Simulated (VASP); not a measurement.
A convergence study with VASP on GaSb (zinc blende): one setting is varied, all else stays as given below, so the limit is that of these other settings. The cell's lengths are 1 % over those of the tabulated start and one atom is moved, so it is off equilibrium.

```xyz
2
Lattice="0.0000 3.0805 3.0805 3.0805 0.0000 3.0805 3.0805 3.0805 0.0000" Properties=species:S:1:pos:R:3 pbc="T T T"
Ga     0.0000     0.0000     0.0000
Sb     1.6008     1.5402     1.5402
```

Calculation: PBE GGA, VASP's PBE PAW potentials (set 64) (plane waves; VASP). The tightest run used: 1000 eV cut-off, 8×8×8 Γ-centred mesh, Gaussian smearing of 0.050 eV, potentials Ga_d Sb.

Gaps are read on the run's mesh, which can miss a band edge.

Question: The settings run are ENCUT = 150; ENCUT = 200; ENCUT = 250; ENCUT = 300; ENCUT = 350; ENCUT = 400; ENCUT = 450; ENCUT = 500; ENCUT = 550; ENCUT = 600; ENCUT = 650; ENCUT = 700; ENCUT = 750; ENCUT = 800; ENCUT = 850; ENCUT = 1000. From which on does the energy per atom stay within 0.01 eV/atom of the tightest run?

Answer: From ENCUT = 250 on: it is off by 0.0099 there and by no more than 0.01 in any finer run, while ENCUT = 200 is off by 0.2209.
```json
[
 {"setting": "ENCUT = 150", "E (eV/atom)": "-0.0474", "pressure (GPa)": "-156.87", "gap on the mesh (eV)": "0.164", "plane waves": "259", "difference judged (eV/atom)": "3.6257"},
 {"setting": "ENCUT = 200", "E (eV/atom)": "-3.4521", "pressure (GPa)": "-20.76", "gap on the mesh (eV)": "0.162", "plane waves": "388", "difference judged (eV/atom)": "0.2209"},
 {"setting": "ENCUT = 250", "E (eV/atom)": "-3.6632", "pressure (GPa)": "-1.16", "gap on the mesh (eV)": "0.162", "plane waves": "544", "difference judged (eV/atom)": "0.0099"},
 {"setting": "ENCUT = 300", "E (eV/atom)": "-3.6734", "pressure (GPa)": "1.33", "gap on the mesh (eV)": "0.162", "plane waves": "701", "difference judged (eV/atom)": "0.0004"},
 {"setting": "ENCUT = 350", "E (eV/atom)": "-3.6729", "pressure (GPa)": "1.27", "gap on the mesh (eV)": "0.162", "plane waves": "893", "difference judged (eV/atom)": "0.0002"},
 {"setting": "ENCUT = 400", "E (eV/atom)": "-3.6725", "pressure (GPa)": "1.24", "gap on the mesh (eV)": "0.162", "plane waves": "1072", "difference judged (eV/atom)": "0.0005"},
 {"setting": "ENCUT = 450", "E (eV/atom)": "-3.6728", "pressure (GPa)": "1.33", "gap on the mesh (eV)": "0.162", "plane waves": "1283", "difference judged (eV/atom)": "0.0002"},
 {"setting": "ENCUT = 500", "E (eV/atom)": "-3.6731", "pressure (GPa)": "1.38", "gap on the mesh (eV)": "0.162", "plane waves": "1524", "difference judged (eV/atom)": "0.0000"},
 {"setting": "ENCUT = 550", "E (eV/atom)": "-3.6731", "pressure (GPa)": "1.38", "gap on the mesh (eV)": "0.162", "plane waves": "1727", "difference judged (eV/atom)": "0.0000"},
 {"setting": "ENCUT = 600", "E (eV/atom)": "-3.6730", "pressure (GPa)": "1.37", "gap on the mesh (eV)": "0.162", "plane waves": "1964", "difference judged (eV/atom)": "0.0001"},
 {"setting": "ENCUT = 650", "E (eV/atom)": "-3.6730", "pressure (GPa)": "1.37", "gap on the mesh (eV)": "0.162", "plane waves": "2229", "difference judged (eV/atom)": "0.0001"},
 {"setting": "ENCUT = 700", "E (eV/atom)": "-3.6730", "pressure (GPa)": "1.38", "gap on the mesh (eV)": "0.162", "plane waves": "2481", "difference judged (eV/atom)": "0.0000"},
 {"setting": "ENCUT = 750", "E (eV/atom)": "-3.6731", "pressure (GPa)": "1.39", "gap on the mesh (eV)": "0.162", "plane waves": "2764", "difference judged (eV/atom)": "0.0000"},
 {"setting": "ENCUT = 800", "E (eV/atom)": "-3.6731", "pressure (GPa)": "1.39", "gap on the mesh (eV)": "0.162", "plane waves": "3028", "difference judged (eV/atom)": "0.0000"},
 {"setting": "ENCUT = 850", "E (eV/atom)": "-3.6731", "pressure (GPa)": "1.39", "gap on the mesh (eV)": "0.162", "plane waves": "3327", "difference judged (eV/atom)": "0.0000"},
 {"setting": "ENCUT = 1000", "E (eV/atom)": "-3.6731", "pressure (GPa)": "1.39", "gap on the mesh (eV)": "0.162", "plane waves": "4279", "difference judged (eV/atom)": "0.0000"}
]
```

Left out are rungs that failed or repeat a setting and relaxations that didn't move; long series are thinned to 24 rows.

The compound is GaSb in the zinc blende structure. The cell was not relaxed at this level, it is distorted from the ideal structure.
